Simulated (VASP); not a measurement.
Input:

```xyz
1
Lattice="-1.5764 1.5764 1.5764 1.5764 -1.5764 1.5764 1.5764 1.5764 -1.5764" Properties=species:S:1:pos:R:3 pbc="T T T"
Mo     0.0000     0.0000     0.0000
```

Level of theory: r2SCAN meta-GGA, VASP's PBE PAW potentials (set 64) (plane waves; VASP). Numerical set-up: 480 eV cut-off, 20×20×20 Γ-centred mesh, first-order Methfessel-Paxton smearing of 0.10 eV, potentials Mo_sv.

Each row applies one change to this cell, which was relaxed at other settings and keeps the small stress of the first row; at a fixed cut-off the stress holds a Pulay part, so it need not integrate to ΔE exactly. Stress is in GPa, positive when the cell is compressed.

```csv
change,ΔE (meV/atom),σxx,σyy,σzz,"largest shear component, with its sign (GPa)",largest force (eV/Å)
none,0.0,0.59,0.59,0.59,0.00,0.000
biaxial strain of +0.5 % in the xy plane,1.0,-2.70,-2.70,-1.00,0.00,0.000
biaxial strain of -0.5 % in the xy plane,2.3,4.02,4.02,2.30,0.00,0.000
biaxial strain of +1.0 % in the xy plane,5.2,-5.83,-5.83,-2.49,0.00,0.000
biaxial strain of -1.0 % in the xy plane,8.1,7.59,7.59,4.12,0.00,0.000
biaxial strain of +1.5 % in the xy plane,(withheld),(withheld),(withheld),(withheld),(withheld),(withheld)
biaxial strain of -1.5 % in the xy plane,17.2,11.29,11.29,6.04,0.00,0.000
biaxial strain of +2.0 % in the xy plane,22.5,-11.54,-11.54,-5.33,0.00,0.000
biaxial strain of -2.0 % in the xy plane,30.0,15.19,15.19,8.05,0.00,0.000
biaxial strain of +2.5 % in the xy plane,35.3,-14.15,-14.15,-6.66,0.00,0.000
biaxial strain of -2.5 % in the xy plane,(withheld),(withheld),(withheld),(withheld),(withheld),(withheld)
biaxial strain of +3.0 % in the xy plane,50.7,-16.64,-16.64,-7.93,0.00,0.000
biaxial strain of -3.0 % in the xy plane,66.9,23.51,23.51,12.36,0.00,0.000
```

**Question.** What belongs in the gaps?

**Answer.** 
- biaxial strain of -2.5 % in the xy plane, ΔE (meV/atom): 46.5
- biaxial strain of -2.5 % in the xy plane, σxx: 19.27
- biaxial strain of -2.5 % in the xy plane, σyy: 19.27
- biaxial strain of -2.5 % in the xy plane, σzz: 10.15
- biaxial strain of -2.5 % in the xy plane, largest shear component, with its sign (GPa): 0.00
- biaxial strain of -2.5 % in the xy plane, largest force (eV/Å): 0.000
- biaxial strain of +1.5 % in the xy plane, ΔE (meV/atom): 12.4
- biaxial strain of +1.5 % in the xy plane, σxx: -8.78
- biaxial strain of +1.5 % in the xy plane, σyy: -8.78
- biaxial strain of +1.5 % in the xy plane, σzz: -3.93
- biaxial strain of +1.5 % in the xy plane, largest shear component, with its sign (GPa): 0.00
- biaxial strain of +1.5 % in the xy plane, largest force (eV/Å): 0.000

Failed runs are left out, and for metals the shear rows, which the mesh's noise covers.

The compound is Mo in the bcc structure.
